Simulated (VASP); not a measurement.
OSZICAR of a VASP run on Sb2Au (space group Fm-3m):

**OSZICAR**
```
       N       E                     dE             d eps       ncg     rms          rms(c)
DAV:   1     0.635715652873E+01    0.63572E+01   -0.71466E+03   560   0.100E+03
DAV:   2    -0.102703092629E+03   -0.10906E+03   -0.10569E+03   674   0.211E+02
DAV:   3    -0.107196520723E+03   -0.44934E+01   -0.43389E+01   740   0.465E+01
DAV:   4    -0.107246999414E+03   -0.50479E-01   -0.50425E-01   608   0.511E+00
DAV:   5    -0.107247762584E+03   -0.76317E-03   -0.76315E-03   662   0.678E-01    0.738E+00
DAV:   6    -0.101517358730E+03    0.57304E+01   -0.68670E+00   596   0.289E+01    0.816E+00
DAV:   7    -0.101524613036E+03   -0.72543E-02   -0.58623E-01   596   0.829E+00    0.445E+00
DAV:   8    -0.101500278441E+03    0.24335E-01   -0.28477E-01   572   0.469E+00    0.830E-01
DAV:   9    -0.101439480395E+03    0.60798E-01   -0.24758E-01   566   0.378E+00    0.252E-01
DAV:  10    -0.101529671805E+03   -0.90191E-01   -0.52850E-02   566   0.168E+00    0.132E-01
DAV:  11    -0.101529605110E+03    0.66695E-04   -0.14844E-02   590   0.885E-01    0.669E-02
DAV:  12    -0.101532696208E+03   -0.30911E-02   -0.27367E-03   578   0.386E-01    0.223E-02
DAV:  13    -0.101532935799E+03   -0.23959E-03   -0.25845E-04   566   0.163E-01    0.184E-02
DAV:  14    -0.101532959954E+03   -0.24155E-04   -0.74860E-05   578   0.854E-02    0.847E-03
DAV:  15    -0.101532972069E+03   -0.12115E-04   -0.36318E-05   566   0.610E-02    0.315E-03
DAV:  16    -0.101532975191E+03   -0.31222E-05   -0.39488E-06   522   0.222E-02    0.114E-03
DAV:  17    -0.101532976521E+03   -0.13298E-05   -0.74490E-07   280   0.107E-02    0.765E-04
DAV:  18    -0.101532975682E+03    0.83838E-06   -0.29039E-07   280   0.813E-03
   1 F= -.10153298E+03 E0= -.10153191E+03  d E =-.101533E+03
```

Which electronic solver shows in the log?

It is blocked Davidson (ALGO = Normal, or the opening steps of other solvers). The INCAR had ALGO = Normal.

Can the final energy be trusted as converged?

The calculation finished and met its thresholds. It stopped with EDIFF = 1E-6, NELM = 100, NSW = 60 and EDIFFG = -0.02 after 1 ionic step (r2SCAN meta-GGA, plane waves, VASP's PBE PAW potentials (set 64)).

The structure comes from an Sb2Au entry of the Crystallography Open Database that gives the fluorite type (Fm-3m). AuSb2 is known to crystallise in the pyrite type (Pa-3), so this cell is best taken as hypothetical. It was relaxed first, which changed the volume by +8 %. The start is the result of an earlier pass. The electron count is odd and the run is not spin-polarised, which forces a metal.
